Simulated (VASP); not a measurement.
# Adsorption of CH3OH on Si(100), buckled dimers

Does CH3OH stick to Si(100), buckled dimers, and does it stay whole? The molecule starts over a lower dimer atom site, upright.

Program: VASP 6.6.1. Level of theory: PBE with D3(BJ); plane waves and PAW (Si, H), in the first sound run; inputs show where later runs differ. Results are calculated unless marked as measured.

## 1. Set-up

The cell holds 32 atoms: 24 Si and 8 H. Its edges and angles: a = 7.707 Å, b = 7.707 Å, c = 26.401 Å, α = 90.0°, β = 90.0°, γ = 90.0°. It derives from Si. six layers of Si with buckled dimers on top and H below. Vacuum lies along c.

## 2. Surface relaxation

The free atoms relax, while those held by selective dynamics keep their cut positions.

File INCAR:

```
SYSTEM = Si3H
PREC = Normal
ENCUT = 400
EDIFF = 1E-05
NELM = 120
ISMEAR = 0
SIGMA = 0.05
LREAL = Auto
ALGO = Fast
GGA = PE
IVDW = 12
NBANDS = 80
LORBIT = 11
LWAVE = .FALSE.
LCHARG = .FALSE.
KPAR = 4
NCORE = 2
IBRION = 2
NSW = 40
ISIF = 2
EDIFFG = -0.03
POTIM = 0.4
MAXMIX = 40
IDIPOL = 3
LDIPOL = .TRUE.
DIPOL = 0.5 0.5 0.409
```

File POSCAR:

```
Si3H
1.0
    7.7074639149      0.0000000000      0.0000000000
    0.0000000000      7.7074639149      0.0000000000
    0.0000000000      0.0000000000     26.4012189265
Si H
24 8
Selective dynamics
Direct
    0.0000000000      0.0000000000      0.3220597500  F F F
    0.5000000000      0.0000000000      0.3220597500  F F F
    0.0000000000      0.5000000000      0.3220597500  F F F
    0.5000000000      0.5000000000      0.3220597500  F F F
    0.2500000000      0.0000000000      0.3736672200  F F F
    0.7500000000      0.0000000000      0.3736672200  F F F
    0.2500000000      0.5000000000      0.3736672200  F F F
    0.7500000000      0.5000000000      0.3736672200  F F F
    0.2500000000      0.2500000000      0.4252746800  T T T
    0.7500000000      0.2500000000      0.4252746800  T T T
    0.2500000000      0.7500000000      0.4252746800  T T T
    0.7500000000      0.7500000000      0.4252746800  T T T
    0.0000000000      0.2500000000      0.4768821500  T T T
    0.5000000000      0.2500000000      0.4768821500  T T T
    0.0000000000      0.7500000000      0.4768821500  T T T
    0.5000000000      0.7500000000      0.4768821500  T T T
    0.0000000000      0.0000000000      0.5284896100  T T T
    0.5000000000      0.0000000000      0.5284896100  T T T
    0.0000000000      0.5000000000      0.5284896100  T T T
    0.5000000000      0.5000000000      0.5284896100  T T T
    0.2500000000      0.0973082700      0.5914601900  T T T
    0.7500000000      0.0973082700      0.5649462600  T T T
    0.2500000000      0.4026917300      0.5649462600  T T T
    0.7500000000      0.4026917300      0.5914601900  T T T
    0.0000000000      0.1430561400      0.2840777900  F F F
    0.0000000000      0.8569438600      0.2840777900  F F F
    0.5000000000      0.1430561400      0.2840777900  F F F
    0.5000000000      0.8569438600      0.2840777900  F F F
    0.0000000000      0.6430561400      0.2840777900  F F F
    0.0000000000      0.3569438600      0.2840777900  F F F
    0.5000000000      0.6430561400      0.2840777900  F F F
    0.5000000000      0.3569438600      0.2840777900  F F F
```

File KPOINTS:

```
Automatic mesh
0
Gamma
3 3 1
0 0 0
```

The projector-augmented-wave data sets are Si and H (PBE family, release 64).

The run is started by

```console
$ mpirun -np 8 vasp_std
```

What it wrote:

```text
[banner, memory and clock lines left out]
running    8 mpi-ranks, on    1 nodes
 distrk:  each k-point on    2 cores,    4 groups
 distr:  one band on    2 cores,    1 groups

 POSCAR found type information on POSCAR SiH
 POSCAR found :  2 types and      32 ions
 LDA part: xc-table for (Slater+PW92), standard interpolation
 POSCAR, INCAR and KPOINTS ok, starting setup
 FFT: planning ... GRIDC
 FFT: planning ... GRID_SOFT
 FFT: planning ... GRID
 WAVECAR not read
 entering main loop
       N       E                     dE             d eps       ncg     rms          rms(c)
DAV:   1     0.452586211751E+03    0.45259E+03   -0.28096E+04   640   0.756E+02
DAV:   2    -0.100014470066E+03   -0.55260E+03   -0.53057E+03   912   0.162E+02
DAV:   3    -0.152885434746E+03   -0.52871E+02   -0.52092E+02   752   0.503E+01
DAV:   4    -0.154691151205E+03   -0.18057E+01   -0.17987E+01   912   0.111E+01
DAV:   5    -0.154764541098E+03   -0.73390E-01   -0.73341E-01   920   0.220E+00    0.189E+01
RMM:   6    -0.150903281934E+03    0.38613E+01   -0.27268E+00   641   0.304E+00    0.110E+01
RMM:   7    -0.149472442343E+03    0.14308E+01   -0.45094E+00   642   0.442E+00    0.162E+00
RMM:   8    -0.149437059751E+03    0.35383E-01   -0.51460E-01   668   0.191E+00    0.962E-01
RMM:   9    -0.149407023914E+03    0.30036E-01   -0.18107E-01   666   0.101E+00    0.335E-01
RMM:  10    -0.149406101615E+03    0.92230E-03   -0.41593E-02   738   0.497E-01    0.302E-01
RMM:  11    -0.149405208359E+03    0.89326E-03   -0.71026E-03   675   0.237E-01    0.137E-01
RMM:  12    -0.149404422015E+03    0.78634E-03   -0.55549E-03   660   0.173E-01    0.569E-02
RMM:  13    -0.149406234829E+03   -0.18128E-02   -0.17982E-03   705   0.102E-01    0.317E-02
RMM:  14    -0.149407604289E+03   -0.13695E-02   -0.63370E-04   650   0.613E-02    0.240E-02
RMM:  15    -0.149408658988E+03   -0.10547E-02   -0.30042E-04   631   0.397E-02    0.127E-02
RMM:  16    -0.149409214417E+03   -0.55543E-03   -0.97197E-05   571   0.248E-02    0.810E-03
RMM:  17    -0.149409582880E+03   -0.36846E-03   -0.39015E-05   508   0.163E-02    0.440E-03
RMM:  18    -0.149409743918E+03   -0.16104E-03   -0.20957E-05   468   0.104E-02    0.417E-03
RMM:  19    -0.149409887156E+03   -0.14324E-03   -0.14539E-05   454   0.781E-03    0.149E-03
RMM:  20    -0.149409902805E+03   -0.15649E-04   -0.32147E-06   394   0.443E-03    0.123E-03
RMM:  21    -0.149409928554E+03   -0.25749E-04   -0.16958E-06   357   0.323E-03    0.604E-04
RMM:  22    -0.149409946319E+03   -0.17765E-04   -0.10657E-06   320   0.259E-03    0.316E-04
RMM:  23    -0.149409956438E+03   -0.10119E-04   -0.65006E-07   277   0.215E-03    0.194E-04
RMM:  24    -0.149409959222E+03   -0.27838E-05   -0.14497E-07   239   0.188E-03
   1 F= -.15565727E+03 E0= -.15565680E+03  d E =-.155657E+03
 curvature:   0.00 expect dE= 0.000E+00 dE for cont linesearch  0.000E+00
 trial: gam= 0.00000 g(F)=  0.451E+00 g(S)=  0.000E+00 ort = 0.000E+00 (trialstep = 0.100E+01)
 search vector abs. value=  0.451E+00
 bond charge predicted
       N       E                     dE             d eps       ncg     rms          rms(c)
DAV:   1    -0.149829878265E+03   -0.41992E+00   -0.40010E+00   704   0.455E+00    0.921E-01
RMM:   2    -0.149833024059E+03   -0.31458E-02   -0.22461E-01   646   0.131E+00    0.386E-01
RMM:   3    -0.149840587762E+03   -0.75637E-02   -0.47963E-02   671   0.676E-01    0.181E-01
RMM:   4    -0.149843233137E+03   -0.26454E-02   -0.12611E-02   723   0.342E-01    0.154E-01
RMM:   5    -0.149843982679E+03   -0.74954E-03   -0.19419E-03   673   0.139E-01    0.350E-02
RMM:   6    -0.149844055836E+03   -0.73156E-04   -0.66172E-04   708   0.775E-02    0.135E-02
RMM:   7    -0.149844152935E+03   -0.97100E-04   -0.14363E-04   677   0.330E-02    0.125E-02
RMM:   8    -0.149844202303E+03   -0.49367E-04   -0.18642E-05   449   0.113E-02    0.375E-03
RMM:   9    -0.149844222103E+03   -0.19800E-04   -0.51373E-06   436   0.696E-03    0.182E-03
RMM:  10    -0.149844240132E+03   -0.18029E-04   -0.27772E-06   424   0.476E-03    0.126E-03
RMM:  11    -0.149844245161E+03   -0.50295E-05   -0.79942E-07   344   0.318E-03
   2 F= -.15606348E+03 E0= -.15606336E+03  d E =-.406210E+00
[... from here on, the cycles between the ionic steps are left out ...]
   3 F= -.15647395E+03 E0= -.15647377E+03  d E =-.816673E+00
   4 F= -.15649497E+03 E0= -.15649477E+03  d E =-.837696E+00
   5 F= -.15649734E+03 E0= -.15649714E+03  d E =-.840066E+00
   6 F= -.15661323E+03 E0= -.15661298E+03  d E =-.115888E+00
   7 F= -.15664579E+03 E0= -.15664555E+03  d E =-.148452E+00
   8 F= -.15670679E+03 E0= -.15670654E+03  d E =-.609984E-01
   9 F= -.15671688E+03 E0= -.15671661E+03  d E =-.710907E-01
  10 F= -.15673760E+03 E0= -.15673750E+03  d E =-.207132E-01
  11 F= -.15674296E+03 E0= -.15674294E+03  d E =-.260775E-01
  12 F= -.15674431E+03 E0= -.15674428E+03  d E =-.274297E-01
  13 F= -.15675104E+03 E0= -.15675104E+03  d E =-.673262E-02
  14 F= -.15675140E+03 E0= -.15675139E+03  d E =-.708556E-02
  15 F= -.15675599E+03 E0= -.15675599E+03  d E =-.459568E-02
  16 F= -.15675605E+03 E0= -.15675604E+03  d E =-.465030E-02
  17 F= -.15675801E+03 E0= -.15675800E+03  d E =-.195901E-02
  18 F= -.15675829E+03 E0= -.15675827E+03  d E =-.223783E-02
  19 F= -.15675944E+03 E0= -.15675942E+03  d E =-.115667E-02
  20 F= -.15675947E+03 E0= -.15675945E+03  d E =-.118172E-02
 curvature:  -3.33 expect dE=-0.139E-02 dE for cont linesearch -0.779E-05
 trial: gam= 0.40612 g(F)=  0.417E-03 g(S)=  0.000E+00 ort =-0.700E-04 (trialstep = 0.241E+01)
 search vector abs. value=  0.705E-03
 bond charge predicted
       N       E                     dE             d eps       ncg     rms          rms(c)
DAV:   1    -0.150538519504E+03    0.13885E-02   -0.31651E-02   672   0.438E-01    0.750E-02
RMM:   2    -0.150538201600E+03    0.31790E-03   -0.18850E-03   644   0.122E-01    0.466E-02
RMM:   3    -0.150538658218E+03   -0.45662E-03   -0.44903E-04   671   0.641E-02    0.316E-02
RMM:   4    -0.150538657069E+03    0.11491E-05   -0.12342E-04   640   0.335E-02    0.251E-02
RMM:   5    -0.150538699978E+03   -0.42910E-04   -0.26763E-05   461   0.149E-02    0.190E-02
RMM:   6    -0.150538710059E+03   -0.10080E-04   -0.57517E-06   429   0.814E-03    0.161E-02
RMM:   7    -0.150538705596E+03    0.44624E-05   -0.32162E-06   424   0.541E-03
  21 F= -.15675985E+03 E0= -.15675982E+03  d E =-.386378E-03
 trial-energy change:   -0.000386  1 .order   -0.000348   -0.000936    0.000240
 step:   1.9178(harm=  1.9178)  dis= 0.00347  next Energy=  -156.759840 (dE=-0.372E-03)
 reached required accuracy - stopping structural energy minimisation
```

Elapsed: 11 min, on 8 MPI ranks of AMD EPYC 7R43, shared host; peak memory 4.1 GiB; 73 min of CPU time.

The logs omit lines about the potential files and the build; timing stands in the text.

From OUTCAR (step 2):

```text
ion  position               nearest neighbor table
   1  0.000  0.000  0.322-  25 1.49  26 1.49   5 2.36   6 2.36
   2  0.500  0.000  0.322-  27 1.49  28 1.49   5 2.36   6 2.36
   3  0.000  0.500  0.322-  29 1.49  30 1.49   7 2.36   8 2.36
   4  0.500  0.500  0.322-  31 1.49  32 1.49   7 2.36   8 2.36
   5  0.250  0.000  0.374-   9 2.36  11 2.36   1 2.36   2 2.36
   6  0.750  0.000  0.374-  10 2.36  12 2.36   1 2.36   2 2.36
   7  0.250  0.500  0.374-   9 2.36  11 2.36   3 2.36   4 2.36
   8  0.750  0.500  0.374-  10 2.36  12 2.36   3 2.36   4 2.36
   9  0.250  0.250  0.425-   5 2.36   7 2.36  13 2.36  14 2.36
  10  0.750  0.250  0.425-   6 2.36   8 2.36  13 2.36  14 2.36
  11  0.250  0.750  0.425-   5 2.36   7 2.36  15 2.36  16 2.36
  12  0.750  0.750  0.425-   6 2.36   8 2.36  15 2.36  16 2.36
  13  0.000  0.250  0.477-  17 2.36  19 2.36   9 2.36  10 2.36
  14  0.500  0.250  0.477-  18 2.36  20 2.36   9 2.36  10 2.36
  15  0.000  0.750  0.477-  17 2.36  19 2.36  11 2.36  12 2.36
  16  0.500  0.750  0.477-  18 2.36  20 2.36  11 2.36  12 2.36
  17  0.000  0.000  0.528-  22 2.28  15 2.36  13 2.36  21 2.65
  18  0.500  0.000  0.528-  22 2.28  16 2.36  14 2.36  21 2.65
  19  0.000  0.500  0.528-  23 2.28  15 2.36  13 2.36  24 2.65
  20  0.500  0.500  0.528-  23 2.28  16 2.36  14 2.36  24 2.65
  21  0.250  0.097  0.591-  23 2.46  18 2.65  17 2.65
  22  0.750  0.097  0.565-  17 2.28  18 2.28  24 2.46
  23  0.250  0.403  0.565-  19 2.28  20 2.28  21 2.46
  24  0.750  0.403  0.591-  22 2.46  20 2.65  19 2.65
  25  0.000  0.143  0.284-   1 1.49
  26  0.000  0.857  0.284-   1 1.49
  27  0.500  0.143  0.284-   2 1.49
  28  0.500  0.857  0.284-   2 1.49
  29  0.000  0.643  0.284-   3 1.49
  30  0.000  0.357  0.284-   3 1.49
  31  0.500  0.643  0.284-   4 1.49
  32  0.500  0.357  0.284-   4 1.49

  LATTYP: Found a simple tetragonal cell.
 ALAT       =     7.7074639149
 C/A-ratio  =     3.4254093458

 Subroutine GETGRP returns: Found  4 space group operations
 (whereof  1 operations were pure point group operations)

The static configuration has the point symmetry C_1 .
 The point group associated with its full space group is C_2v.

 Found      4 irreducible k-points:

   k-points           NKPTS =      4   k-points in BZ     NKDIM =      4   number of bands    NBANDS=     80

   dimension x,y,z NGX =    40 NGY =   40 NGZ =  140
   dimension x,y,z NGXF=    80 NGYF=   80 NGZF=  280

   ENCUT  =  400.0 eV  29.40 Ry    5.42 a.u.  12.57 12.57 43.05*2*pi/ulx,y,z

   NELECT =     104.0000    total number of electrons

 k-points in reciprocal lattice and weights: Automatic mesh
   0.00000000  0.00000000  0.00000000       0.111
   0.33333333  0.00000000  0.00000000       0.222
   0.00000000  0.33333333  0.00000000       0.222
   0.33333333  0.33333333  0.00000000       0.444

 Edisp (eV)   -6.21955

 dipolmoment           0.000000      0.000000      0.026340 electrons x Angstroem

 average (electrostatic) potential at core
       1 -90.1386       2 -90.1386       3 -90.1386       4 -90.1386       5 -90.4878
       6 -90.5078       7 -90.5078       8 -90.4878       9 -90.4109      10 -90.4109
      11 -90.7380      12 -90.7380      13 -90.5754      14 -90.5754      15 -90.8093
      16 -90.8093      17 -90.6662      18 -90.6662      19 -90.6662      20 -90.6662
      21 -90.2339      22 -91.1080      23 -91.1080      24 -90.2339      25 -37.8157
      26 -37.7331      27 -37.8157      28 -37.7331      29 -37.7331      30 -37.8157
      31 -37.7331      32 -37.8157

 E-fermi :  -1.6120

 k-point     1 :       0.0000    0.0000    0.0000
  band No.  band energies     occupation
    ...
     48      -2.3741      2.00000
     49      -2.2754      2.00000
     50      -2.2368      2.00000
     51      -2.0018      2.00000
     52      -1.9817      2.00000
     53      -1.5044      0.00236
     54      -0.6593      0.00000
     55      -0.5849      0.00000
     56      -0.4956      0.00000
     57      -0.2731      0.00000
    ...

 k-point     2 :       0.3333    0.0000    0.0000
  band No.  band energies     occupation
    ...
     48      -2.7108      2.00000
     49      -2.3614      2.00000
     50      -2.2892      2.00000
     51      -2.1642      2.00000
     52      -1.8194      2.00000
     53      -0.8800      0.00000
     54      -0.7332      0.00000
     55      -0.0829      0.00000
     56       0.1100      0.00000
     57       0.3221      0.00000
    ...

 k-point     3 :       0.0000    0.3333    0.0000
  band No.  band energies     occupation
    ...
     48      -2.5030      2.00000
     49      -2.2488      2.00000
     50      -2.0773      2.00000
     51      -1.9376      2.00000
     52      -1.8917      2.00000
     53      -1.3870      0.00000
     54      -0.6499      0.00000
     55      -0.0780      0.00000
     56       0.0782      0.00000
     57       0.1924      0.00000
    ...

 Edisp (eV)   -6.22115

  Total      -4.07325     5.68119    -4.90945     0.00000     0.00000     0.00000
  in kB      -4.16106     5.80367    -5.01529     0.00000     0.00000     0.00000
  external pressure =       -1.12 kB  Pullay stress =        0.00 kB

  energy-cutoff  :      400.00
  volume of cell :     1568.36
      direct lattice vectors                 reciprocal lattice vectors
     7.707463915  0.000000000  0.000000000     0.129744364  0.000000000  0.000000000
     0.000000000  7.707463915  0.000000000     0.000000000  0.129744364  0.000000000
     0.000000000  0.000000000 26.401218927     0.000000000  0.000000000  0.037877039

 POSITION                                       TOTAL-FORCE (eV/Angst)
 -----------------------------------------------------------------------------------
      0.00000      0.00000      8.50277         0.003035     -0.157250     -0.302322
      3.85373      0.00000      8.50277        -0.003035     -0.157250     -0.302322
      0.00000      3.85373      8.50277        -0.003035      0.157250     -0.302322
      3.85373      3.85373      8.50277         0.003035      0.157250     -0.302322
      1.92687      0.00000      9.86527        -0.000000     -0.444144     -0.326555
      5.78060      0.00000      9.86527        -0.000000     -0.297706     -0.308071
      1.92687      3.85373      9.86527        -0.000000      0.297706     -0.308071
      5.78060      3.85373      9.86527        -0.000000      0.444144     -0.326555
      1.92687      1.91877     11.14790        -0.000000     -0.023275     -0.002241
      5.78060      1.93497     11.14790        -0.000000      0.023275     -0.002241
      1.92687      5.77200     11.28801        -0.000000      0.000645     -0.017644
      5.78060      5.78920     11.28801        -0.000000     -0.000645     -0.017644
      0.00000      1.92687     12.45626        -0.000000     -0.000000     -0.001039
      3.85373      1.92687     12.45626        -0.000000     -0.000000     -0.001039
      0.00000      5.78060     12.69450        -0.000000     -0.000000      0.013390
      3.85373      5.78060     12.69450        -0.000000     -0.000000      0.013390
      0.11382      0.09180     13.96592         0.005161      0.002852     -0.017179
      3.73991      0.09180     13.96592        -0.005161      0.002852     -0.017179
      7.59364      3.76194     13.96592        -0.005161     -0.002852     -0.017179
      3.96755      3.76194     13.96592         0.005161     -0.002852     -0.017179
      1.92687      0.62103     15.43195        -0.000000      0.007240      0.005028
      5.78060      0.97847     14.71116        -0.000000     -0.015926     -0.001960
      1.92687      2.87526     14.71116        -0.000000      0.015926     -0.001960
      5.78060      3.23270     15.43195        -0.000000     -0.007240      0.005028
      0.00000      1.10260      7.50000         0.005103      0.112087      0.336408
      0.00000      6.60486      7.50000        -0.011573     -0.092255      0.302640
      3.85373      1.10260      7.50000        -0.005103      0.112087      0.336408
      3.85373      6.60486      7.50000         0.011573     -0.092255      0.302640
      0.00000      4.95633      7.50000         0.011573      0.092255      0.302640
      0.00000      2.75113      7.50000        -0.005103     -0.112087      0.336408
      3.85373      4.95633      7.50000        -0.011573      0.092255      0.302640
      3.85373      2.75113      7.50000         0.005103     -0.112087      0.336408
 -----------------------------------------------------------------------------------
    total drift:                                0.000000      0.000000      0.012403

  FREE ENERGIE OF THE ION-ELECTRON SYSTEM (eV)
  ---------------------------------------------------
  free  energy   TOTEN  =      -156.7598535268 eV

  energy  without entropy=     -156.7597885755  energy(sigma->0) =     -156.75982105

 reached required accuracy - stopping structural energy minimisation

 vacuum level on the upper side and lower side of the slab         3.316         3.214

 total charge
# of ion       s       p       d       tot
------------------------------------------
    1        0.744   0.996   0.000   1.740
    2        0.744   0.996   0.000   1.740
    3        0.744   0.996   0.000   1.740
    4        0.744   0.996   0.000   1.740
    5        0.745   0.949   0.000   1.695
    6        0.745   0.948   0.000   1.693
    7        0.745   0.948   0.000   1.693
    8        0.745   0.949   0.000   1.695
    9        0.754   0.968   0.000   1.722
   10        0.754   0.968   0.000   1.722
   11        0.749   0.908   0.000   1.658
   12        0.749   0.908   0.000   1.658
   13        0.763   0.919   0.000   1.682
   14        0.763   0.919   0.000   1.682
   15        0.749   0.904   0.000   1.654
   16        0.749   0.904   0.000   1.654
   17        0.757   0.905   0.000   1.662
   18        0.757   0.905   0.000   1.662
   19        0.757   0.905   0.000   1.662
   20        0.757   0.905   0.000   1.662
   21        0.824   0.812   0.000   1.635
   22        0.812   0.813   0.000   1.625
   23        0.812   0.813   0.000   1.625
   24        0.824   0.812   0.000   1.635
   25        0.569   0.016   0.000   0.585
   26        0.570   0.016   0.000   0.586
   27        0.569   0.016   0.000   0.585
   28        0.570   0.016   0.000   0.586
   29        0.570   0.016   0.000   0.586
   30        0.569   0.016   0.000   0.585
   31        0.570   0.016   0.000   0.586
   32        0.569   0.016   0.000   0.585
--------------------------------------------------
tot         22.846  22.174   0.000  45.020

[... 1 further part left out ...]
```

The gap is read on the k-mesh alone, so it is an upper bound where the band edges lie off the mesh. The run keeps the 4 symmetry operations of its start, so it cannot find a distortion of lower symmetry.

[end of part 1 of 11]

[Lines on the potential files, build, host, timing and source positions are cut from VASP's logs without a mark.]

[Logs are printed without paths, hosts, clocks, repeated set-up lines and the standing remarks that a program may print on its own settings, such as how far it seeks lower states.]

[Hosts, paths, dates, database ids (printed as entryN), source tags and the programs' standing remarks are cut or masked in the printed files.]

[Runs that stopped without an error message from VASP are left out.]

[In band tables of VASP the shares of atoms and orbitals are scaled to a sum of 1 inside the atoms' spheres.]
